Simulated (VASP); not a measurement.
All values below come from vdW-DF2, VASP's PBE PAW potentials (set 64) (plane waves; VASP).

VASP input:

INCAR:
```
SYSTEM = ZnF2
PREC = Accurate
ENCUT = 520
EDIFF = 1E-7
NELM = 100
ALGO = Normal
LREAL = .FALSE.
LASPH = .TRUE.
ISMEAR = 0
SIGMA = 0.05
GGA = ML
ZAB_VDW = -1.8867
LUSE_VDW = .TRUE.
AGGAC = 0.0
LMAXMIX = 4
LWAVE = .FALSE.
LCHARG = .FALSE.
ISIF = 4
IBRION = 2
NSW = 30
EDIFFG = -0.01
```

### KPOINTS
```
kpoints
0
Gamma
  5 5 7
0 0 0
```

### POSCAR
```
ZnF2
1.0
  4.8309332447   0.0000000000   0.0000000000
  0.0000000000   4.8309332447   0.0000000000
  0.0000000000   0.0000000000   3.2397093469
Zn F
2 4
Cartesian
  4.8309332447   4.8309332447   3.2397093469
  2.4154666223   2.4154666223   1.6198546734
  1.4619833848   1.4619833848   3.2397093469
  3.8774500072   0.9534832375   1.6198546734
  0.9534832375   3.8774500072   1.6198546734
  3.3689498599   3.3689498599   0.0000000000
```

POTCAR, in this order: Zn F (PBE.64 set). Program: vasp_std.

Output

**OSZICAR**
```
       N       E                     dE             d eps       ncg     rms          rms(c)
DAV:   1     0.623416559476E+03    0.62342E+03   -0.27699E+04  1488   0.224E+03
DAV:   2     0.555697441271E+02   -0.56785E+03   -0.54463E+03  1665   0.537E+02
DAV:   3    -0.127359845781E+02   -0.68306E+02   -0.66925E+02  1698   0.197E+02
DAV:   4    -0.143320651514E+02   -0.15961E+01   -0.15903E+01  1733   0.323E+01
DAV:   5    -0.143480493982E+02   -0.15984E-01   -0.15983E-01  1740   0.309E+00    0.144E+01
DAV:   6    -0.101522606268E+02    0.41958E+01   -0.14312E+01  2407   0.546E+01    0.749E+00
DAV:   7    -0.103066614113E+02   -0.15440E+00   -0.28185E+00  1495   0.123E+01    0.495E+00
DAV:   8    -0.103136045788E+02   -0.69432E-02   -0.93918E-01  2264   0.159E+01    0.211E+00
DAV:   9    -0.102323150056E+02    0.81290E-01   -0.39646E-01  2617   0.170E+01    0.238E-01
DAV:  10    -0.102373364574E+02   -0.50215E-02   -0.48904E-02  1530   0.186E+00    0.210E-01
DAV:  11    -0.102368122582E+02    0.52420E-03   -0.66281E-03  2300   0.110E+00    0.791E-02
DAV:  12    -0.102367459915E+02    0.66267E-04   -0.12620E-03  2265   0.581E-01    0.154E-02
DAV:  13    -0.102367539787E+02   -0.79873E-05   -0.19545E-04  1682   0.371E-01    0.141E-02
DAV:  14    -0.102367527663E+02    0.12124E-05   -0.35096E-05  1684   0.143E-01    0.282E-03
DAV:  15    -0.102367529376E+02   -0.17125E-06   -0.34374E-06  2305   0.397E-02    0.283E-03
DAV:  16    -0.102367531894E+02   -0.25183E-06   -0.21984E-06  1755   0.422E-02    0.517E-04
DAV:  17    -0.102367531993E+02   -0.98680E-08   -0.15136E-07   877   0.603E-03
   1 F= -.10236753E+02 E0= -.10236753E+02  d E =-.102368E+02
       N       E                     dE             d eps       ncg     rms          rms(c)
DAV:   1    -0.102367299972E+02    0.23192E-04   -0.25853E-02  1488   0.122E+00    0.240E-02
DAV:   2    -0.102368173093E+02   -0.87312E-04   -0.89612E-04  1670   0.207E-01    0.170E-02
DAV:   3    -0.102368156624E+02    0.16469E-05   -0.34836E-06  1677   0.189E-02    0.125E-02
DAV:   4    -0.102368139801E+02    0.16823E-05   -0.42483E-06  1670   0.233E-02    0.112E-03
DAV:   5    -0.102368141338E+02   -0.15369E-06   -0.19469E-06  1572   0.918E-03    0.128E-03
DAV:   6    -0.102368141203E+02    0.13529E-07   -0.12952E-08   877   0.131E-03
   2 F= -.10236814E+02 E0= -.10236814E+02  d E =-.609210E-04
       N       E                     dE             d eps       ncg     rms          rms(c)
DAV:   1    -0.102364231160E+02    0.39102E-03   -0.13718E-01  1488   0.280E+00    0.552E-02
DAV:   2    -0.102368870154E+02   -0.46390E-03   -0.47616E-03  1670   0.476E-01    0.391E-02
DAV:   3    -0.102368782929E+02    0.87225E-05   -0.18727E-05  1663   0.442E-02    0.288E-02
DAV:   4    -0.102368693918E+02    0.89011E-05   -0.22761E-05  1670   0.558E-02    0.285E-03
DAV:   5    -0.102368702437E+02   -0.85189E-06   -0.10626E-05  1551   0.226E-02    0.328E-03
DAV:   6    -0.102368701153E+02    0.12837E-06   -0.76940E-08  1087   0.439E-03    0.157E-03
DAV:   7    -0.102368700995E+02    0.15819E-07   -0.12835E-07   835   0.446E-03
   3 F= -.10236870E+02 E0= -.10236870E+02  d E =-.116900E-03
```

OUTCAR:
```
------------------------ aborting loop because EDIFF is reached ----------------------------------------
  FORCE on cell =-STRESS in cart. coord.  units (eV):
  Direction    XX          YY          ZZ          XY          YZ          ZX
  --------------------------------------------------------------------------------------
  Total       -0.0627617     -0.0627617     -0.0635238      0.0000000      0.0000000      0.0000000
  in kB       -1.3299559     -1.3299559     -1.3461045      0.0000000      0.0000000      0.0000000
  external PRESSURE =      -1.3353388 kB  Pullay stress =       0.0000000 kB
  volume of cell :       75.61
      direct lattice vectors                 reciprocal lattice vectors
     4.830569928 -0.000000000  0.000000000     0.207014910 -0.000000000  0.000000000
     0.000000000  4.830569928  0.000000000     0.000000000  0.207014910  0.000000000
     0.000000000  0.000000000  3.240196694     0.000000000  0.000000000  0.308623239
 POSITION                                       TOTAL-FORCE (eV/Angst)
 -----------------------------------------------------------------------------------
      0.00000      0.00000      0.00000         0.000000      0.000000     -0.000000
      2.41528      2.41528      1.62010         0.000000      0.000000     -0.000000
      1.46405      1.46405      0.00000        -0.000409     -0.000409      0.000000
      3.87933      0.95124      1.62010        -0.000409      0.000409     -0.000000
      0.95124      3.87933      1.62010         0.000409     -0.000409      0.000000
      3.36652      3.36652      0.00000         0.000409      0.000409     -0.000000
 -----------------------------------------------------------------------------------
    total drift:                                0.000000      0.000000      0.000000
  FREE ENERGIE OF THE ION-ELECTRON SYSTEM (eV)
  ---------------------------------------------------
  free  energy   TOTEN  =       -10.2368700995 eV

  energy  without entropy=      -10.2368700995  energy(sigma->0) =      -10.23687010

 reached required accuracy - stopping structural energy minimisation
```
(Selected blocks of OUTCAR.)

File CONTCAR:
```
ZnF2
   1.00000000000000
     4.8305699284844614   -0.0000000000000000    0.0000000000000000
     0.0000000000000000    4.8305699284844614    0.0000000000000000
     0.0000000000000000    0.0000000000000000    3.2401966944471585
  Zn              F
     2     4
Direct
     0.0000000000000000    0.0000000000000000    0.0000000000000000
     0.5000000000000000    0.5000000000000000    0.5000000000000000
     0.3030792810432459    0.3030792810432459    0.0000000000000000
     0.8030792810432460    0.1969207189567541    0.5000000000000000
     0.1969207189567541    0.8030792810432460    0.5000000000000000
     0.6969207189567540    0.6969207189567540    0.0000000000000000
```

The compound is ZnF2 in the rutile structure. This run relaxes it. Symmetry was kept, so distortions that lower it aren't found.
